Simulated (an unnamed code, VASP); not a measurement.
# ZrSe2: VASP beside the unnamed code, part 2 of 3

Wanted: the spread between two codes on one cell, functional and k mesh. The cell is taken from a series of runs on this material, whose earlier steps may have relaxed, scaled, displaced or heated it; both programs get it as it stands.

VASP 6.6.1 and the unnamed code.

So far: Starting point; the unnamed code: zone-centre phonons, LDA, pair 1.

## Step 3: VASP: zone-centre phonons, LDA, pair 1

Level of this step: LDA; plane waves and PAW (Zr_sv, Se) (VASP).

The same cell, functional (in two slightly different forms) and mesh now go to VASP, with its own data sets.

Lines of VASP's logs that name or quote its potential files are left out.

INCAR reads:

```
SYSTEM = ZrSe2
PREC = Accurate
ENCUT = 500
EDIFF = 1E-08
NELM = 120
ISMEAR = 0
SIGMA = 0.01
LREAL = .FALSE.
ALGO = Normal
GGA = PW92
NBANDS = 18
LASPH = .TRUE.
LORBIT = 11
LWAVE = .FALSE.
LCHARG = .FALSE.
ISIF = 2
IBRION = 8
GGA_COMPAT = .FALSE.
EFERMI = MIDGAP
NELMDL = -8
KPAR = 2
```

POSCAR reads:

```
ZrSe2
1.0
    3.6130792839      0.0000000000      0.0000000000
   -1.8065396420      3.0977282613      0.0000000000
    0.0000000000      0.0000000000     30.4600000000
Zr Se
1 2
Direct
    0.3324787146      0.6649574293      0.3282994091
    0.6670939760      0.3341879520      0.3833804827
    0.6670939760      0.3341879520      0.2732183355
```

KPOINTS reads:

```
Automatic mesh
0
Gamma
9 9 1
0 0 0
```

Potentials, in the order of the species: Zr_sv and Se (LDA family, release 64).

On the command line:

```
$ mpirun -np 2 vasp_std
```

Numbers of over 12 decimals in the logs are rounded to 6 here.

Output:

```text
[banner, memory and clock lines left out]
running    2 mpi-ranks, on    1 nodes
 distrk:  each k-point on    1 cores,    2 groups
 distr:  one band on    1 cores,    1 groups

 POSCAR found type information on POSCAR ZrSe
 POSCAR found :  2 types and       3 ions
|                                                                             |
|               ----> ADVICE to this user running VASP <----                  |
|                                                                             |
|     You enforced a specific xc type in the INCAR file but a different       |
|     [... a line on the potential file left out ...]
|     I HOPE YOU KNOW WHAT YOU ARE DOING!                                     |
|                                                                             |

 LDA part: xc-table for (Slater(with rela. corr.)+PW92), standard interpolation
 POSCAR, INCAR and KPOINTS ok, starting setup
 FFT: planning ... GRIDC
 FFT: planning ... GRID_SOFT
 FFT: planning ... GRID
 WAVECAR not read
 entering main loop
       N       E                     dE             d eps       ncg     rms          rms(c)
DAV:   1     0.151744531792E+03    0.15174E+03   -0.98946E+03  1196   0.933E+02
DAV:   2    -0.346039775992E+01   -0.15520E+03   -0.15193E+03  1246   0.211E+02
DAV:   3    -0.220023370505E+02   -0.18542E+02   -0.18452E+02  1702   0.637E+01
DAV:   4    -0.225248518176E+02   -0.52251E+00   -0.52121E+00  1272   0.982E+00
DAV:   5    -0.225421877414E+02   -0.17336E-01   -0.17306E-01  1426   0.159E+00
DAV:   6    -0.225424461283E+02   -0.25839E-03   -0.25826E-03  1234   0.221E-01
DAV:   7    -0.225424555787E+02   -0.94504E-05   -0.94499E-05  1416   0.317E-02
DAV:   8    -0.225424557148E+02   -0.13609E-06   -0.13597E-06  1228   0.456E-03    0.145E+01
DAV:   9    -0.211734951574E+02    0.13690E+01   -0.54032E+00  1050   0.125E+01    0.613E+00
DAV:  10    -0.210636908763E+02    0.10980E+00   -0.81344E-01  1084   0.471E+00    0.244E+00
DAV:  11    -0.210415985594E+02    0.22092E-01   -0.14715E-01  1164   0.201E+00    0.460E-01
DAV:  12    -0.210396042886E+02    0.19943E-02   -0.10384E-02  1240   0.710E-01    0.193E-01
DAV:  13    -0.210393166230E+02    0.28767E-03   -0.22601E-03  1166   0.317E-01    0.665E-02
DAV:  14    -0.210393826043E+02   -0.65981E-04   -0.22150E-04  1094   0.996E-02    0.415E-02
[...]
DAV:  22    -0.210403536720E+02   -0.47420E-05   -0.11447E-07  1112   0.136E-03    0.597E-04
DAV:  23    -0.210403590525E+02   -0.53805E-05   -0.18214E-07   964   0.115E-03    0.390E-04
DAV:  24    -0.210403620178E+02   -0.29653E-05   -0.10745E-07  1074   0.102E-03    0.443E-04
DAV:  25    -0.210403626925E+02   -0.67473E-06   -0.12046E-08  1008   0.494E-04    0.141E-04
DAV:  26    -0.210403632020E+02   -0.50951E-06   -0.29818E-09   908   0.272E-04    0.122E-04
DAV:  27    -0.210403633251E+02   -0.12310E-06    0.23588E-10   942   0.947E-05    0.380E-05
DAV:  28    -0.210403633733E+02   -0.48217E-07    0.83149E-10   762   0.682E-05    0.190E-05
DAV:  29    -0.210403633793E+02   -0.59435E-08    0.10587E-09   576   0.240E-05
   1 F= -.21040363E+02 E0= -.21040363E+02  d E =0.000000E+00
 Linear response reoptimize wavefunctions to high precision
DAV:   1    -0.210403633839E+02   -0.46530E-08    0.10498E-09   744   0.166E-05
DAV:   2    -0.210403633840E+02   -0.32742E-10    0.10838E-09   570   0.473E-06
DAV:   3    -0.210403633839E+02    0.38199E-10    0.10836E-09   540   0.235E-06
 Linear response DOF=           6
 Linear response progress:
  Degree of freedom:   1/  6
       N       E                     dE             d eps       ncg     rms          rms(c)
RMM:   1    -0.691015251000E+00   -0.69102E+00    0.28983E+00  1669   0.137E+01
RMM:   2    -0.640269168590E+00    0.50746E-01   -0.18262E-01  2340   0.258E+00    0.209E-01
RMM:   3    -0.642247697511E+00   -0.19785E-02   -0.36193E-02  2621   0.749E-01    0.865E-02
RMM:   4    -0.644402979714E+00   -0.21553E-02   -0.66862E-03  3381   0.265E-01    0.501E-02
RMM:   5    -0.644761224759E+00   -0.35825E-03   -0.69536E-04  3291   0.918E-02    0.147E-02
RMM:   6    -0.644713095147E+00    0.48130E-04   -0.10800E-04  3408   0.394E-02    0.206E-03
RMM:   7    -0.644682807802E+00    0.30287E-04   -0.52757E-05  3430   0.184E-02    0.147E-03
[...]
RMM:   6    -0.643655771905E+00    0.37528E-04   -0.11295E-04  2079   0.398E-02    0.250E-03
RMM:   7    -0.643636824497E+00    0.18947E-04   -0.24664E-05  2111   0.179E-02    0.192E-03
RMM:   8    -0.643619041854E+00    0.17783E-04   -0.99886E-06  2171   0.104E-02    0.634E-04
RMM:   9    -0.643627098756E+00   -0.80569E-05   -0.13584E-05  2120   0.586E-03    0.156E-04
RMM:  10    -0.643626359175E+00    0.73958E-06   -0.13299E-05  2183   0.373E-03    0.219E-04
RMM:  11    -0.643626854451E+00   -0.49528E-06   -0.11907E-05  2248   0.261E-03    0.194E-04
RMM:  12    -0.643626941115E+00   -0.86664E-07   -0.11256E-05  2251   0.192E-03    0.225E-04
RMM:  13    -0.643626275795E+00    0.66532E-06   -0.10138E-05  1984   0.164E-03    0.163E-04
RMM:  14    -0.643626933725E+00   -0.65793E-06   -0.89118E-06  1990   0.131E-03    0.168E-04
RMM:  15    -0.643626902356E+00    0.31368E-07   -0.81898E-06  2242   0.103E-03    0.185E-04
RMM:  16    -0.643626966388E+00   -0.64032E-07   -0.73653E-06  2337   0.858E-04    0.202E-04
[...]
RMM:  22    -0.811404651260E+00   -0.51644E-07   -0.53792E-06  1799   0.383E-04    0.726E-05
RMM:  23    -0.811404633101E+00    0.18160E-07   -0.49452E-06  1662   0.342E-04    0.818E-05
RMM:  24    -0.811404677738E+00   -0.44638E-07   -0.44239E-06  1677   0.307E-04    0.934E-05
RMM:  25    -0.811404683986E+00   -0.62479E-08   -0.40574E-06  1224   0.275E-04    0.102E-04
RMM:  26    -0.811404688076E+00   -0.40901E-08   -0.36535E-06  1017   0.247E-04    0.110E-04
RMM:  27    -0.811404692144E+00   -0.40675E-08   -0.33324E-06   989   0.223E-04    0.117E-04
RMM:  28    -0.811404695199E+00   -0.30550E-08   -0.30092E-06   984   0.201E-04    0.123E-04
RMM:  29    -0.811404697881E+00   -0.26818E-08   -0.27357E-06   954   0.181E-04    0.129E-04
 first order change of Fermi-energy  -0.67744E-04
 force on displaced ion       1 direction 3 :  -0.000   0.000 -14.646
 Linear response progress:
  Degree of freedom:   4/  6
       N       E                     dE             d eps       ncg     rms          rms(c)
RMM:   1    -0.843131508812E-01   -0.84313E-01   -0.21659E-02  3762   0.130E+00
RMM:   2    -0.780165363600E-01    0.62966E-02   -0.70609E-03  2860   0.391E-01    0.945E-02
RMM:   3    -0.783269314943E-01   -0.31040E-03   -0.79728E-04  3110   0.129E-01    0.525E-02
RMM:   4    -0.787215867704E-01   -0.39466E-03   -0.27982E-04  3060   0.767E-02    0.971E-03
RMM:   5    -0.787225999394E-01   -0.10132E-05   -0.80053E-05  3483   0.313E-02    0.527E-03
RMM:   6    -0.787252464013E-01   -0.26465E-05   -0.15998E-05  3559   0.130E-02    0.267E-03
RMM:   7    -0.787312330916E-01   -0.59867E-05   -0.15140E-06  3592   0.585E-03    0.168E-03
RMM:   8    -0.787332513275E-01   -0.20182E-05   -0.41721E-06  3626   0.291E-03    0.355E-04
RMM:   9    -0.787338696802E-01   -0.61835E-06    0.59975E-06  3681   0.141E-03    0.264E-04
RMM:  10    -0.787339186333E-01   -0.48953E-07   -0.79185E-07  3795   0.721E-04    0.904E-05
RMM:  11    -0.787339653533E-01   -0.46720E-07    0.21480E-06  3871   0.373E-04    0.824E-05
RMM:  12    -0.787339297800E-01    0.35573E-07   -0.19109E-07  3743   0.206E-04    0.123E-05
RMM:  13    -0.787339264256E-01    0.33544E-08    0.61061E-07  3892   0.112E-04    0.839E-06
RMM:  14    -0.787339459207E-01   -0.19495E-07   -0.38982E-08  3852   0.635E-05    0.628E-06
RMM:  15    -0.787339524895E-01   -0.65687E-08    0.19653E-07  3881   0.354E-05    0.644E-06
RMM:  16    -0.787339508124E-01    0.16771E-08   -0.39284E-09  3751   0.202E-05    0.458E-06
 first order change of Fermi-energy  -0.68272E-04
 force on displaced ion       2 direction 1 :  -2.734   0.030  -0.004
 Linear response progress:
  Degree of freedom:   5/  6
       N       E                     dE             d eps       ncg     rms          rms(c)
RMM:   1    -0.839322498759E-01   -0.83932E-01   -0.21490E-02  2284   0.130E+00
RMM:   2    -0.777811730105E-01    0.61511E-02   -0.72584E-03  1748   0.388E-01    0.943E-02
RMM:   3    -0.780857143597E-01   -0.30454E-03   -0.86603E-04  1903   0.131E-01    0.524E-02
RMM:   4    -0.784816727511E-01   -0.39596E-03   -0.28562E-04  1856   0.760E-02    0.981E-03
RMM:   5    -0.784834101609E-01   -0.17374E-05   -0.83682E-05  2124   0.314E-02    0.543E-03
RMM:   6    -0.784851529807E-01   -0.17428E-05   -0.13844E-05  2169   0.132E-02    0.265E-03
RMM:   7    -0.784911454728E-01   -0.59925E-05   -0.14569E-06  2187   0.592E-03    0.160E-03
RMM:   8    -0.784930425773E-01   -0.18971E-05    0.96360E-08  2215   0.287E-03    0.390E-04
RMM:   9    -0.784935482411E-01   -0.50566E-06    0.96245E-06  2281   0.135E-03    0.285E-04
RMM:  10    -0.784937063888E-01   -0.15815E-06   -0.21746E-06  2259   0.696E-04    0.418E-05
RMM:  11    -0.784937415711E-01   -0.35182E-07    0.30307E-06  2330   0.355E-04    0.410E-05
RMM:  12    -0.784937462730E-01   -0.47020E-08   -0.55268E-07  2342   0.185E-04    0.829E-06
RMM:  13    -0.784937241246E-01    0.22148E-07    0.80815E-07  2279   0.966E-05    0.716E-06
RMM:  14    -0.784937132474E-01    0.10877E-07   -0.25153E-07  2292   0.525E-05    0.707E-06
RMM:  15    -0.784937289861E-01   -0.15739E-07    0.18546E-07  2214   0.293E-05    0.236E-06
RMM:  16    -0.784937299744E-01   -0.98830E-09   -0.44184E-08  2256   0.160E-05    0.226E-06
 first order change of Fermi-energy  -0.25498E+00
 force on displaced ion       2 direction 2 :   0.000  -2.539  -0.066
 Linear response progress:
  Degree of freedom:   6/  6
       N       E                     dE             d eps       ncg     rms          rms(c)
RMM:   1    -0.129209876912E+00   -0.12921E+00   -0.12823E-02  2280   0.132E+00
RMM:   2    -0.121649254927E+00    0.75606E-02   -0.77748E-03  1739   0.392E-01    0.188E-01
RMM:   3    -0.121519819532E+00    0.12944E-03   -0.91021E-04  1720   0.147E-01    0.129E-01
RMM:   4    -0.121548406927E+00   -0.28587E-04   -0.35897E-04  1902   0.768E-02    0.554E-02
RMM:   5    -0.121596007581E+00   -0.47601E-04   -0.92750E-05  1943   0.413E-02    0.828E-03
RMM:   6    -0.121569361448E+00    0.26646E-04   -0.28043E-05  2093   0.199E-02    0.410E-03
RMM:   7    -0.121566045090E+00    0.33164E-05   -0.47142E-06  2164   0.944E-03    0.177E-03
RMM:   8    -0.121568110049E+00   -0.20650E-05    0.83088E-07  2147   0.443E-03    0.588E-04
RMM:   9    -0.121569287197E+00   -0.11771E-05    0.30820E-07  2197   0.207E-03    0.246E-04
RMM:  10    -0.121569466771E+00   -0.17957E-06    0.46022E-06  2221   0.102E-03    0.156E-04
RMM:  11    -0.121569487755E+00   -0.20984E-07    0.50514E-07  2059   0.625E-04    0.944E-05
RMM:  12    -0.121569616771E+00   -0.12902E-06    0.57504E-07  2161   0.388E-04    0.654E-05
RMM:  13    -0.121570081578E+00   -0.46481E-06    0.15380E-07  1994   0.349E-04    0.572E-05
RMM:  14    -0.121570188438E+00   -0.10686E-06    0.36404E-07  2185   0.188E-04    0.277E-05
RMM:  15    -0.121570308170E+00   -0.11973E-06   -0.19873E-07  2122   0.114E-04    0.118E-05
RMM:  16    -0.121570341779E+00   -0.33609E-07    0.58257E-08  2204   0.680E-05    0.127E-05
RMM:  17    -0.121570371434E+00   -0.29655E-07   -0.24699E-08  2006   0.544E-05    0.703E-06
RMM:  18    -0.121570386247E+00   -0.14813E-07   -0.10950E-07  2210   0.239E-05    0.305E-06
RMM:  19    -0.121570400024E+00   -0.13777E-07    0.34314E-08  1934   0.197E-05    0.231E-06
RMM:  20    -0.121570398884E+00    0.11400E-08    0.29331E-08  2019   0.117E-05    0.128E-06
 first order change of Fermi-energy  -0.10972E+00
 force on displaced ion       2 direction 3 :   0.000  -0.017 -10.596
 Linear response finished
```

Hardware: 2 MPI ranks of AMD EPYC 7R43 (Zen 3), shared host.

From OUTCAR (step 3):

```text
ion  position               nearest neighbor table
   1  0.332  0.665  0.328-   2 2.67   3 2.67   2 2.67   3 2.67   2 2.67   3 2.67
   2  0.667  0.334  0.383-   1 2.67   1 2.67   1 2.67
   3  0.667  0.334  0.273-   1 2.67   1 2.67   1 2.67

  LATTYP: Found a base centered orthorhombic cell.
 ALAT       =     3.6130792839
 B/A-ratio  =     1.7147302995
 C/A-ratio  =     8.4304820367

 Subroutine GETGRP returns: Found  4 space group operations
 (whereof  2 operations were pure point group operations)

The static configuration has the point symmetry C_1h.
 The point group associated with its full space group is C_2v.

 Found     25 irreducible k-points:

   k-points           NKPTS =     25   k-points in BZ     NKDIM =     25   number of bands    NBANDS=     18

   dimension x,y,z NGX =    28 NGY =   28 NGZ =  224
   dimension x,y,z NGXF=    56 NGYF=   56 NGZF=  448

   ENCUT  =  500.0 eV  36.75 Ry    6.06 a.u.   6.59  6.54 55.54*2*pi/ulx,y,z

   NELECT =      24.0000    total number of electrons

 k-points in reciprocal lattice and weights: Automatic mesh
   0.00000000  0.00000000  0.00000000       0.012
   0.11111111  0.00000000  0.00000000       0.049
   0.22222222  0.00000000  0.00000000       0.049
   0.33333333 -0.00000000  0.00000000       0.049
   0.44444444  0.00000000  0.00000000       0.049
   0.00000000  0.11111111  0.00000000       0.025
   0.11111111  0.11111111  0.00000000       0.049
   0.22222222  0.11111111  0.00000000       0.049
   0.33333333  0.11111111  0.00000000       0.049
[...]
0.00000000  0.44444444  0.00000000       0.025
   0.11111111  0.44444444  0.00000000       0.025

 average (electrostatic) potential at core
       1 -87.2793       2 -67.2744       3 -67.2744

  Total        0.2917490      0.6185745      0.1035251     -0.0000000      0.0000000      0.0000000
  in kB        1.3711005      2.9070458      0.4865252     -0.0000000      0.0000000      0.0000000
  external PRESSURE =       1.5882238 kB  Pullay stress =       0.0000000 kB

  energy-cutoff  :      500.00
  volume of cell :      340.92
      direct lattice vectors                 reciprocal lattice vectors
     3.613079284  0.000000000  0.000000000     0.276772227  0.161408606  0.000000000
    -1.806539642  3.097728261  0.000000000     0.000000000  0.322817212  0.000000000
     0.000000000  0.000000000 30.460000000     0.000000000  0.000000000  0.032829941

 POSITION                                       TOTAL-FORCE (eV/Angst)
 -----------------------------------------------------------------------------------
     -0.00000      2.05986     10.00000         0.000000     -0.000454      0.000000
      1.80654      1.03522     11.67777        -0.000000      0.000227      0.033850
      1.80654      1.03522      8.32223        -0.000000      0.000227     -0.033850
 -----------------------------------------------------------------------------------
    total drift:                                0.000001     -0.000013      0.000015

 Eigenvectors and eigenvalues of the dynamical matrix
 ----------------------------------------------------

   1 f  =    7.867967 THz    49.435896 2PiTHz  262.447136 cm-1    32.539283 meV
             X         Y         Z           dx          dy          dz
     -0.000000  2.059857 10.000000     0.000000    0.000000   -0.796157
      1.806540  1.035223 11.677770    -0.000000    0.002707    0.427855
      1.806540  1.035223  8.322230     0.000000   -0.002707    0.427855

   2 f  =    6.552350 THz    41.169632 2PiTHz  218.562883 cm-1    27.098332 meV
             X         Y         Z           dx          dy          dz
     -0.000000  2.059857 10.000000     0.000000   -0.015450   -0.000000
      1.806540  1.035223 11.677770    -0.000000    0.008403    0.706972
      1.806540  1.035223  8.322230    -0.000000    0.008403   -0.706972

   3 f  =    5.846829 THz    36.736712 2PiTHz  195.029232 cm-1    24.180532 meV
             X         Y         Z           dx          dy          dz
     -0.000000  2.059857 10.000000     0.796299   -0.000000    0.000000
      1.806540  1.035223 11.677770    -0.427731    0.000000   -0.000000
      1.806540  1.035223  8.322230    -0.427731    0.000000    0.000000

   4 f  =    5.704537 THz    35.842660 2PiTHz  190.282856 cm-1    23.592057 meV
             X         Y         Z           dx          dy          dz
     -0.000000  2.059857 10.000000    -0.000000   -0.796871    0.000000
      1.806540  1.035223 11.677770     0.000000    0.426976   -0.013783
      1.806540  1.035223  8.322230     0.000000    0.426976    0.013783

   5 f  =    2.101186 THz    13.202142 2PiTHz   70.088027 cm-1     8.689804 meV
             X         Y         Z           dx          dy          dz
     -0.000000  2.059857 10.000000    -0.000000   -0.000000    0.000000
      1.806540  1.035223 11.677770    -0.707107    0.000000   -0.000000
      1.806540  1.035223  8.322230     0.707107   -0.000000   -0.000000

   6 f  =    1.961214 THz    12.322669 2PiTHz   65.419047 cm-1     8.110924 meV
             X         Y         Z           dx          dy          dz
     -0.000000  2.059857 10.000000    -0.000000   -0.000000   -0.002181
      1.806540  1.035223 11.677770    -0.000000   -0.707101    0.002445
      1.806540  1.035223  8.322230     0.000000    0.707101    0.002445

   7 f/i=    0.001468 THz     0.009226 2PiTHz    0.048979 cm-1     0.006073 meV
             X         Y         Z           dx          dy          dz
     -0.000000  2.059857 10.000000     0.604903    0.000000    0.000000
      1.806540  1.035223 11.677770     0.563068    0.000000    0.000000
      1.806540  1.035223  8.322230     0.563068    0.000000    0.000000

   8 f/i=    0.002817 THz     0.017699 2PiTHz    0.093959 cm-1     0.011649 meV
             X         Y         Z           dx          dy          dz
     -0.000000  2.059857 10.000000    -0.000000    0.000000    0.605086
      1.806540  1.035223 11.677770    -0.000000    0.001013    0.562969
      1.806540  1.035223  8.322230    -0.000000   -0.001013    0.562969

   9 f/i=    0.008290 THz     0.052087 2PiTHz    0.276524 cm-1     0.034285 meV
             X         Y         Z           dx          dy          dz
     -0.000000  2.059857 10.000000    -0.000000    0.603952   -0.000000
      1.806540  1.035223 11.677770    -0.000000    0.563579   -0.000100
      1.806540  1.035223  8.322230    -0.000000    0.563579    0.000100

 ELASTIC MODULI CONTR FROM IONIC RELAXATION (kBar)
 Direction    XX          YY          ZZ          XY          YZ          ZX
 --------------------------------------------------------------------------------
 XX         -60.1683     -9.7243   -114.9739      0.0000      0.0000     -0.0000
 YY          -9.7243    -63.4850   -113.4612      0.0000     -0.0000      0.0000
 ZZ        -114.9739   -113.4612   -365.0985      0.0000     -0.0000      0.0000
 XY           0.0000      0.0000      0.0000    -23.1197      0.0000      0.0000
 YZ           0.0000     -0.0000     -0.0000      0.0000    -35.2361      0.0000
 ZX          -0.0000      0.0000      0.0000      0.0000      0.0000    -28.0128
 --------------------------------------------------------------------------------
```

## Step 4: Comparison

Known differences besides the potentials themselves: fixed occupations in the unnamed code, narrow Gaussian smearing in VASP; the unnamed code cuts the interaction across the vacuum, VASP repeats the sheet without a dipole correction; the data sets hold 44 valence electrons in the unnamed code (on its PAW soft_1 files) and 24 in VASP; the cutoff is 420 eV in the unnamed code and 500 eV in VASP; VASP's log shows a relativistic correction to its local exchange, the unnamed code's none. Total energies have different zeros and are not compared.

The two programs side by side:

| quantity | unnamed code | VASP | difference |
| --- | --- | --- | --- |
| optical mode 1 (cm⁻¹) | 64.8 | 65.4 | -1.01 % |
| optical mode 2 (cm⁻¹) | 69.3 | 70.1 | -1.07 % |
| optical mode 3 (cm⁻¹) | 188.8 | 190.3 | -0.78 % |
| optical mode 4 (cm⁻¹) | 193.9 | 195.0 | -0.59 % |
| optical mode 5 (cm⁻¹) | 217.9 | 218.6 | -0.29 % |
| optical mode 6 (cm⁻¹) | 262.5 | 262.4 | +0.02 % |

Modes are paired by rising frequency, not by their patterns, so a pair may set unlike modes beside each other; they are those without the splitting of longitudinal modes. Where the cell holds vacuum, a pressure given here is an average over it and none of the material.

[end of part 2 of 3]

[Lines on the potential files, build, host, timing and source positions are cut from VASP's logs without a mark.]

[Logs are printed without paths, hosts, clocks, repeated set-up lines and the standing remarks that a program may print on its own settings, such as how far it seeks lower states.]

[Hosts, paths, dates, database ids (printed as entryN), source tags and the programs' standing remarks are cut or masked in the printed files.]

[VASP runs that did not converge can be left out without a line of their own.]
